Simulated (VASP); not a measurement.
These are LDA (Ceperley-Alder, Perdew-Zunger), VASP's LDA PAW potentials (set 64) (plane waves; VASP 6.6.1) values and carry that method's errors.

VASP input:

### POSCAR
```
BaSi2
8.7583080
  0.9999999606   0.0000000000   0.0000000000
  0.0000000000   0.7538156912   0.0000000000
  0.0000000000   0.0000000000   1.2902518918
Ba Si
8 16
Direct
  0.8380764441   0.2500000000   0.9061080862
  0.1619235559   0.7500000000   0.0938919138
  0.6619235559   0.7500000000   0.4061080862
  0.3380764441   0.2500000000   0.5938919138
  0.0164268467   0.2500000000   0.3098011607
  0.9835731533   0.7500000000   0.6901988393
  0.4835731533   0.7500000000   0.8098011607
  0.5164268467   0.2500000000   0.1901988393
  0.8095033098   0.5695816028   0.1467661450
  0.1904966902   0.4304183972   0.8532338550
  0.6904966902   0.4304183972   0.6467661450
  0.3095033098   0.5695816028   0.3532338550
  0.3095033098   0.9304183972   0.3532338550
  0.6904966902   0.0695816028   0.6467661450
  0.1904966902   0.0695816028   0.8532338550
  0.8095033098   0.9304183972   0.1467661450
  0.3054805019   0.7500000000   0.5357211595
  0.6945194981   0.2500000000   0.4642788405
  0.1945194981   0.2500000000   0.0357211595
  0.8054805019   0.7500000000   0.9642788405
  0.0828337605   0.7500000000   0.4074716231
  0.9171662395   0.2500000000   0.5925283769
  0.4171662395   0.2500000000   0.9074716231
  0.5828337605   0.7500000000   0.0925283769
```

### INCAR
```
SYSTEM = BaSi2
PREC = Accurate
ENCUT = 400
EDIFF = 1E-7
NELM = 100
ALGO = Normal
LREAL = Auto
LASPH = .TRUE.
ISMEAR = 0
SIGMA = 0.05
LMAXMIX = 4
LWAVE = .FALSE.
LCHARG = .FALSE.
LORBIT = 11
ICHARG = 11
```

File KPOINTS:
```
k-points along high-symmetry lines
7
Line-mode
Reciprocal
  0.000000   0.000000   0.000000 ! GAMMA
  0.500000   0.000000   0.000000 ! X

  0.500000   0.000000   0.000000 ! X
  0.500000   0.500000   0.000000 ! S

  0.500000   0.500000   0.000000 ! S
  0.000000   0.500000   0.000000 ! Y

  0.000000   0.500000   0.000000 ! Y
  0.000000   0.000000   0.000000 ! GAMMA

  0.000000   0.000000   0.000000 ! GAMMA
  0.000000   0.000000   0.500000 ! Z

  0.000000   0.000000   0.500000 ! Z
  0.500000   0.000000   0.500000 ! U

  0.500000   0.000000   0.500000 ! U
  0.500000   0.500000   0.500000 ! R

  0.500000   0.500000   0.500000 ! R
  0.000000   0.500000   0.500000 ! T

  0.000000   0.500000   0.500000 ! T
  0.000000   0.000000   0.500000 ! Z

  0.500000   0.000000   0.000000 ! X
  0.500000   0.000000   0.500000 ! U

  0.000000   0.500000   0.000000 ! Y
  0.000000   0.500000   0.500000 ! T

  0.500000   0.500000   0.000000 ! S
  0.500000   0.500000   0.500000 ! R
```

POTCAR, in this order: Ba_sv Si (LDA.64 set). Program: vasp_std. Read from the step before: CHGCAR.

What VASP printed:

OSZICAR:
```
       N       E                     dE             d eps       ncg     rms          rms(c)
DAV:   1     0.746940393387E+03    0.74694E+03   -0.51324E+04 14488   0.116E+03
DAV:   2    -0.467297687126E+02   -0.79367E+03   -0.77196E+03 19294   0.236E+02
DAV:   3    -0.119485354916E+03   -0.72756E+02   -0.71412E+02 18184   0.703E+01
DAV:   4    -0.122440506679E+03   -0.29552E+01   -0.29463E+01 21568   0.131E+01
DAV:   5    -0.122526183795E+03   -0.85677E-01   -0.85628E-01 18968   0.224E+00
DAV:   6    -0.122527934124E+03   -0.17503E-02   -0.17500E-02 21560   0.354E-01
DAV:   7    -0.122527990285E+03   -0.56161E-04   -0.56155E-04 19168   0.548E-02
DAV:   8    -0.122527991522E+03   -0.12368E-05   -0.12371E-05 21496   0.817E-03
DAV:   9    -0.122527991562E+03   -0.39676E-07   -0.39633E-07 13128   0.130E-03
   1 F= -.12252799E+03 E0= -.12252799E+03  d E =-.299733E-14
```

**OUTCAR**
```
 val. band max:        3.8392644257   @ k =   0.0000   0.3333   0.0000

 cond. band min:       4.4077883910   @ k =   0.0000   0.5000   0.5000



 k-point     1 :       0.0000    0.0000    0.0000
  band No.  band energies     occupation
      1     -23.5632      2.00000
      2     -23.5530      2.00000
      3     -23.5487      2.00000
      4     -23.5487      2.00000
      5     -23.4837      2.00000
      6     -23.4775      2.00000
      7     -23.4741      2.00000
      8     -23.4704      2.00000
      9      -9.2408      2.00000
     10      -9.2061      2.00000
     11      -9.1407      2.00000
     12      -9.1346      2.00000
     13      -9.0696      2.00000
     14      -9.0180      2.00000
     15      -9.0088      2.00000
     16      -8.9837      2.00000
     17      -8.9709      2.00000
     18      -8.9645      2.00000
     19      -8.9476      2.00000
     20      -8.9272      2.00000
     21      -8.8828      2.00000
     22      -8.8361      2.00000
     23      -8.8071      2.00000
     24      -8.7988      2.00000
     25      -8.7857      2.00000
     26      -8.7624      2.00000
     27      -8.7511      2.00000
     28      -8.7393      2.00000
     29      -8.7313      2.00000
     30      -8.7231      2.00000
     31      -8.7083      2.00000
     32      -8.6970      2.00000
     33      -7.1665      2.00000
     34      -6.8378      2.00000
     35      -6.8012      2.00000
     36      -6.7497      2.00000
     37      -2.4064      2.00000
     38      -2.3420      2.00000
     39      -2.0739      2.00000
     40      -2.0331      2.00000
     41      -1.9510      2.00000
     42      -1.9284      2.00000
     43      -1.8942      2.00000
     44      -1.8803      2.00000
     45      -1.8068      2.00000
     46      -1.7266      2.00000
     47      -1.6585      2.00000
     48      -1.5220      2.00000
     49       0.1265      2.00000
     50       1.1402      2.00000
     51       1.4577      2.00000
     52       1.4647      2.00000
...
```

The density is held fixed in this step, so its total energy and stress have no physical meaning. Unless said otherwise, spin-orbit coupling is left out, though it shifts the bands of the heavy elements here.

The structure comes from a computed database's BaSi2 entry (Pnma); how it stands against other phases isn't given here. It was relaxed first, which changed the volume by -8 %.
